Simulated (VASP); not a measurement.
A cell of K2S (antifluorite) near equilibrium:

```yaml
crystal:
  lattice:
    - [0.00000, 3.66743, 3.66743]
    - [3.66743, 0.00000, 3.66743]
    - [3.66743, 3.66743, 0.00000]
  atoms:
    - { symbol: K, position: [0.25000, 0.25000, 0.25000] }
    - { symbol: K, position: [0.75000, 0.75000, 0.75000] }
    - { symbol: S, position: [0.00000, 0.00000, 0.00000] }
```

All values below come from PBEsol GGA, VASP's PBE PAW potentials (set 64) (plane waves; VASP).

```csv
run,ΔE (meV/atom),σxx,σyy,σzz,"largest shear component, with its sign (GPa)",gap (eV)
as it is,0.0,0.07,0.07,0.07,0.00,2.35
after one change,3.1,-0.84,-0.36,-0.84,0.00,2.24
```
Stress is in GPa, positive when the cell is compressed; gaps are those on the k-mesh, and 0.00 means metallic.

Name the change that produced these shifts.
(A) isotropic strain of -4.0 %
(B) shear strain γ_yz = +1.0 %
(C) biaxial strain of +2.0 % in the xz plane
(D) uniaxial strain of -0.5 % along z

C, biaxial strain of +2.0 % in the xz plane

The compound is K2S in the antifluorite structure.
